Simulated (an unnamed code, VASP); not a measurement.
# Cross-check of Pt2SeS between VASP and the unnamed code, part 2 of 3

One calculation is typed for both programs; each brings its own data sets. How far apart do they land? The cell is generated by rule, not measured, and may not be a known phase. The cell is taken from a series of runs on this material, whose earlier steps may have relaxed, scaled, displaced or heated it; both programs get it as it stands.

VASP 6.6.1 and the unnamed code.

So far: Starting point; the unnamed code: zone-centre phonons, PBEsol.

**3. VASP: zone-centre phonons, PBEsol**

Level of this step: PBEsol; plane waves and PAW (Pt, S, Se); invented cell (VASP).

The same cell, functional and mesh now go to VASP, with its own data sets.

Lines of VASP's logs that name or quote its potential files are left out.

INCAR

```
SYSTEM = Pt2SeS
PREC = Accurate
ENCUT = 500
EDIFF = 1E-08
NELM = 120
ISMEAR = 0
SIGMA = 0.01
LREAL = .FALSE.
ALGO = Normal
GGA = PS
NBANDS = 22
LASPH = .TRUE.
LORBIT = 11
LWAVE = .FALSE.
LCHARG = .FALSE.
ISIF = 2
IBRION = 8
LEPSILON = .TRUE.
GGA_COMPAT = .FALSE.
EFERMI = MIDGAP
KPAR = 2
```

POSCAR

```
Pt2SeS
1.0
    3.5591489253      0.0000000000      0.0000000000
    0.0000000000      3.5591489253      0.0000000000
    0.0000000000      0.0000000000      6.2359815821
Pt S Se
2 1 1
Direct
    0.0000000000      0.5000000000      0.0107484095
    0.5000000000      0.0000000000      0.4892515905
    0.0000000000      0.0000000000      0.2500000000
    0.0000000000      0.0000000000      0.7500000000
```

KPOINTS

```
Automatic mesh
0
Gamma
8 8 6
0 0 0
```

Potentials, in the order of the species: Pt, S and Se (PBE family, release 64).

Run with:

```sh
$ mpirun -np 2 vasp_std
```

The program printed:

```text
[banner, memory and clock lines left out]
running    2 mpi-ranks, on    1 nodes
 distrk:  each k-point on    1 cores,    2 groups
 distr:  one band on    1 cores,    1 groups

 POSCAR found type information on POSCAR PtS Se
 POSCAR found :  3 types and       4 ions
|                                                                             |
|               ----> ADVICE to this user running VASP <----                  |
|                                                                             |
|     You enforced a specific xc type in the INCAR file but a different       |
|     [... a line on the potential file left out ...]
|     I HOPE YOU KNOW WHAT YOU ARE DOING!                                     |
|                                                                             |

 LDA part: xc-table for (Slater+PW92), standard interpolation
 POSCAR, INCAR and KPOINTS ok, starting setup
 FFT: planning ... GRIDC
 FFT: planning ... GRID_SOFT
 FFT: planning ... GRID
 WAVECAR not read
 entering main loop
       N       E                     dE             d eps       ncg     rms          rms(c)
DAV:   1     0.170460308521E+03    0.17046E+03   -0.14801E+04  2640   0.128E+03
DAV:   2    -0.157066102670E+02   -0.18617E+03   -0.17381E+03  3108   0.253E+02
DAV:   3    -0.243517270393E+02   -0.86451E+01   -0.84843E+01  3294   0.546E+01
DAV:   4    -0.244768867326E+02   -0.12516E+00   -0.12506E+00  2996   0.733E+00
DAV:   5    -0.244791376773E+02   -0.22509E-02   -0.22505E-02  3234   0.978E-01    0.182E+01
DAV:   6    -0.236310469539E+02    0.84809E+00   -0.28479E+00  2754   0.139E+01    0.924E+00
DAV:   7    -0.235299816005E+02    0.10107E+00   -0.24629E-01  2832   0.436E+00    0.437E+00
DAV:   8    -0.235057569693E+02    0.24225E-01   -0.51736E-02  3078   0.171E+00    0.469E-01
DAV:   9    -0.235049474831E+02    0.80949E-03   -0.34700E-03  2988   0.437E-01    0.251E-01
DAV:  10    -0.235049536045E+02   -0.61214E-05   -0.99094E-04  2946   0.190E-01    0.478E-02
DAV:  11    -0.235049423536E+02    0.11251E-04   -0.33799E-05  3066   0.358E-02    0.272E-02
DAV:  12    -0.235049382738E+02    0.40799E-05   -0.17870E-05  2952   0.248E-02    0.914E-03
DAV:  13    -0.235049381387E+02    0.13505E-06   -0.12302E-06  3084   0.834E-03    0.457E-03
DAV:  14    -0.235049383171E+02   -0.17841E-06   -0.36852E-07  3032   0.493E-03    0.103E-03
DAV:  15    -0.235049382958E+02    0.21361E-07   -0.42299E-08  3036   0.123E-03    0.523E-04
DAV:  16    -0.235049383046E+02   -0.88498E-08   -0.52188E-09  1602   0.477E-04
   1 F= -.23504938E+02 E0= -.23504938E+02  d E =-.435953E-43
 Linear response reoptimize wavefunctions to high precision
DAV:   1    -0.235049382999E+02    0.46907E-08   -0.12950E-09  1878   0.232E-04
DAV:   2    -0.235049382999E+02    0.26375E-10   -0.16744E-10  1482   0.777E-05
 Linear response G [H, r] |phi>, progress :
  Direction:   1
       N       E                     dE             d eps       ncg     rms
RMM:   1    -0.184273034265E+03   -0.18427E+03   -0.19690E+02  6663   0.889E+01
RMM:   2    -0.152787589275E+03    0.31485E+02   -0.12320E+01  4210   0.202E+01
RMM:   3    -0.152911281686E+03   -0.12369E+00   -0.23758E-01  4260   0.262E+00
RMM:   4    -0.152915766255E+03   -0.44846E-02   -0.55351E-03  4441   0.413E-01
RMM:   5    -0.152915878771E+03   -0.11252E-03   -0.19707E-04  4474   0.739E-02
RMM:   6    -0.152915887556E+03   -0.87849E-05   -0.25783E-06  4546   0.141E-02
RMM:   7    -0.152915887879E+03   -0.32299E-06    0.57998E-06  4548   0.282E-03
RMM:   8    -0.152915888011E+03   -0.13242E-06    0.14353E-05  4405   0.677E-04
RMM:   9    -0.152915888424E+03   -0.41353E-06    0.31252E-05  3409   0.254E-04
RMM:  10    -0.152915888323E+03    0.10147E-06    0.12936E-05  2151   0.171E-04
RMM:  11    -0.152915888330E+03   -0.71778E-08   -0.57701E-06  1897   0.164E-04
RMM:  12    -0.152915888279E+03    0.50770E-07    0.14229E-05  1644   0.164E-04
RMM:  13    -0.152915888274E+03    0.53841E-08    0.24962E-05  1505   0.164E-04
 Linear response G [H, r] |phi>, progress :
  Direction:   2
       N       E                     dE             d eps       ncg     rms
RMM:   1    -0.177351351979E+03   -0.17735E+03   -0.24655E+02  6507   0.866E+01
RMM:   2    -0.150167882138E+03    0.27183E+02   -0.11180E+01  4205   0.190E+01
RMM:   3    -0.150305815016E+03   -0.13793E+00   -0.22618E-01  4227   0.238E+00
RMM:   4    -0.150310410834E+03   -0.45958E-02   -0.66048E-03  4397   0.369E-01
RMM:   5    -0.150310384079E+03    0.26756E-04   -0.14179E-04  4469   0.654E-02
RMM:   6    -0.150310392510E+03   -0.84311E-05    0.40652E-05  4521   0.121E-02
RMM:   7    -0.150310395409E+03   -0.28998E-05    0.48873E-05  4561   0.245E-03
RMM:   8    -0.150310397426E+03   -0.20164E-05    0.26399E-05  4338   0.638E-04
RMM:   9    -0.150310397432E+03   -0.64687E-08   -0.48137E-06  3161   0.298E-04
[...]
RMM:  11    -0.258792354678E+00    0.14057E-06   -0.85681E-08  9763   0.588E-05    0.169E-05
RMM:  12    -0.258792443871E+00   -0.89192E-07   -0.14866E-07  9939   0.264E-05    0.446E-06
RMM:  13    -0.258792443284E+00    0.58664E-09   -0.56583E-09  9434   0.115E-05    0.682E-07
 first order change of Fermi-energy   0.70048E-04
 force on displaced ion       1 direction 1 :  -5.968   0.000   0.000
 Born effective charge ion    1 direction 1 :  -2.276   0.000  -0.000
 Linear response progress:
[...]
RMM:  14    -0.267935774044E+00    0.42359E-08   -0.25037E-08  5875   0.583E-06    0.858E-07
 first order change of Fermi-energy  -0.28882E+00
 force on displaced ion       1 direction 3 :   0.000   0.000 -17.799
 Born effective charge ion    1 direction 3 :   0.000   0.000  -1.043
 Linear response progress:
  Degree of freedom:   4/  7
       N       E                     dE             d eps       ncg     rms          rms(c)
RMM:   1    -0.105953058626E+00   -0.10595E+00    0.34688E-02 13900   0.187E+00
RMM:   2    -0.101757267037E+00    0.41958E-02   -0.29326E-03  8848   0.318E-01    0.186E-01
RMM:   3    -0.101576906392E+00    0.18036E-03   -0.12298E-04  9254   0.637E-02    0.105E-01
RMM:   4    -0.101540943354E+00    0.35963E-04   -0.55586E-05  9295   0.404E-02    0.150E-02
RMM:   5    -0.101546031749E+00   -0.50884E-05   -0.27331E-06  9409   0.912E-03    0.378E-03
RMM:   6    -0.101548644183E+00   -0.26124E-05   -0.38390E-07  9566   0.255E-03    0.135E-03
RMM:   7    -0.101550818329E+00   -0.21741E-05   -0.39230E-08  9458   0.936E-04    0.215E-04
RMM:   8    -0.101549917955E+00    0.90037E-06   -0.85938E-09  9591   0.200E-04    0.803E-05
RMM:   9    -0.101549418292E+00    0.49966E-06    0.17891E-09  9513   0.962E-05    0.218E-05
RMM:  10    -0.101549436647E+00   -0.18355E-07   -0.19464E-08  9756   0.273E-05    0.107E-05
RMM:  11    -0.101549534711E+00   -0.98064E-07   -0.21933E-08  9274   0.156E-05    0.386E-06
RMM:  12    -0.101549519407E+00    0.15303E-07    0.31531E-08  9484   0.889E-06    0.223E-06
RMM:  13    -0.101549508746E+00    0.10661E-07   -0.26695E-09  7346   0.437E-06    0.702E-07
RMM:  14    -0.101549510472E+00   -0.17255E-08   -0.19086E-10  3773   0.356E-06    0.142E-07
 first order change of Fermi-energy  -0.15799E-03
 force on displaced ion       3 direction 1 : -13.053   0.000  -0.000
 Born effective charge ion    3 direction 1 :   0.637   0.000   0.003
 Linear response progress:
  Degree of freedom:   5/  7
       N       E                     dE             d eps       ncg     rms          rms(c)
RMM:   1    -0.125202524691E+00   -0.12520E+00    0.68302E-02 10743   0.193E+00
RMM:   2    -0.120623391702E+00    0.45791E-02   -0.32981E-03  6765   0.341E-01    0.357E-01
RMM:   3    -0.120535818830E+00    0.87573E-04   -0.48613E-04  6976   0.109E-01    0.227E-01
RMM:   4    -0.120588234477E+00   -0.52416E-04   -0.28848E-04  6862   0.918E-02    0.879E-02
RMM:   5    -0.120634098090E+00   -0.45864E-04   -0.83317E-05  6850   0.467E-02    0.768E-03
RMM:   6    -0.120618878868E+00    0.15219E-04   -0.26387E-06  7144   0.821E-03    0.318E-03
RMM:   7    -0.120616717961E+00    0.21609E-05   -0.94491E-08  7288   0.203E-03    0.123E-03
RMM:   8    -0.120619036543E+00   -0.23186E-05   -0.35672E-08  7200   0.101E-03    0.212E-04
RMM:   9    -0.120618809126E+00    0.22742E-06    0.28614E-09  7329   0.249E-04    0.114E-04
RMM:  10    -0.120618782371E+00    0.26756E-07    0.30340E-09  7162   0.915E-05    0.215E-05
RMM:  11    -0.120618879374E+00   -0.97003E-07   -0.27389E-09  7480   0.247E-05    0.105E-05
RMM:  12    -0.120618948000E+00   -0.68627E-07   -0.44263E-09  7216   0.172E-05    0.225E-06
RMM:  13    -0.120618937882E+00    0.10118E-07    0.47525E-08  7261   0.651E-06    0.715E-07
RMM:  14    -0.120618934986E+00    0.28955E-08    0.21492E-08  5177   0.488E-06    0.198E-07
 first order change of Fermi-energy   0.59121E+00
 force on displaced ion       3 direction 3 :   0.000   0.000 -20.495
 Born effective charge ion    3 direction 3 :   0.000   0.000   1.136
 Linear response progress:
  Degree of freedom:   6/  7
       N       E                     dE             d eps       ncg     rms          rms(c)
RMM:   1    -0.786407526496E-01   -0.78641E-01    0.69841E-02 14072   0.137E+00
RMM:   2    -0.768421625178E-01    0.17986E-02   -0.19528E-03  9023   0.238E-01    0.138E-01
RMM:   3    -0.766203901653E-01    0.22177E-03   -0.84190E-05  9390   0.480E-02    0.801E-02
RMM:   4    -0.764667301155E-01    0.15366E-03   -0.51559E-05  9391   0.372E-02    0.102E-02
RMM:   5    -0.764744945791E-01   -0.77645E-05   -0.16015E-06  9478   0.799E-03    0.175E-03
RMM:   6    -0.764799579268E-01   -0.54633E-05   -0.10107E-07  9489   0.198E-03    0.492E-04
RMM:   7    -0.764799454524E-01    0.12474E-07   -0.34958E-08  9522   0.632E-04    0.130E-04
RMM:   8    -0.764794228954E-01    0.52256E-06    0.56057E-10  9605   0.173E-04    0.529E-05
RMM:   9    -0.764791714530E-01    0.25144E-06    0.40321E-09  9659   0.633E-05    0.201E-05
RMM:  10    -0.764791420883E-01    0.29365E-07    0.13223E-10  9771   0.212E-05    0.980E-06
RMM:  11    -0.764791575517E-01   -0.15463E-07   -0.10160E-08  9504   0.136E-05    0.216E-06
RMM:  12    -0.764791560388E-01    0.15130E-08   -0.26012E-09  9109   0.492E-06    0.848E-07
 first order change of Fermi-energy  -0.13742E-03
 force on displaced ion       4 direction 1 : -13.663   0.000  -0.000
 Born effective charge ion    4 direction 1 :   1.139   0.000  -0.001
 Linear response progress:
  Degree of freedom:   7/  7
       N       E                     dE             d eps       ncg     rms          rms(c)
RMM:   1    -0.979738250458E-01   -0.97974E-01    0.11345E-01 11005   0.149E+00
RMM:   2    -0.964046761932E-01    0.15691E-02   -0.28104E-03  6972   0.289E-01    0.269E-01
RMM:   3    -0.962770743960E-01    0.12760E-03   -0.25218E-04  7217   0.783E-02    0.172E-01
RMM:   4    -0.962568644748E-01    0.20210E-04   -0.16787E-04  6959   0.725E-02    0.561E-02
RMM:   5    -0.962663621788E-01   -0.94977E-05   -0.52374E-05  6921   0.367E-02    0.691E-03
RMM:   6    -0.962638034755E-01    0.25587E-05   -0.23055E-06  7253   0.755E-03    0.272E-03
RMM:   7    -0.962653945355E-01   -0.15911E-05   -0.10514E-07  7311   0.194E-03    0.955E-04
RMM:   8    -0.962666819940E-01   -0.12875E-05   -0.49274E-08  7277   0.974E-04    0.198E-04
RMM:   9    -0.962665344765E-01    0.14752E-06   -0.13431E-08  7351   0.269E-04    0.107E-04
RMM:  10    -0.962664371769E-01    0.97300E-07   -0.25148E-08  7243   0.870E-05    0.184E-05
RMM:  11    -0.962665121846E-01   -0.75008E-07   -0.43565E-08  7526   0.331E-05    0.738E-06
RMM:  12    -0.962665623691E-01   -0.50184E-07   -0.51438E-08  7262   0.141E-05    0.199E-06
RMM:  13    -0.962665602165E-01    0.21526E-08   -0.76015E-09  6758   0.517E-06    0.669E-07
 first order change of Fermi-energy  -0.54436E+00
 force on displaced ion       4 direction 3 :   0.000   0.000 -21.023
 Born effective charge ion    4 direction 3 :   0.000   0.000   0.916
 Born effective charges drift removed
 Linear response finished
```

Hardware: 2 MPI ranks of Intel Xeon 6975P-C (Granite Rapids), shared host.

[end of part 2 of 3]

[Lines on the potential files, build, host, timing and source positions are cut from VASP's logs without a mark.]

[Logs are printed without paths, hosts, clocks, repeated set-up lines and the standing remarks that a program may print on its own settings, such as how far it seeks lower states.]

[Hosts, paths, dates, database ids (printed as entryN), source tags and the programs' standing remarks are cut or masked in the printed files.]

[VASP runs that did not converge can be left out without a line of their own.]
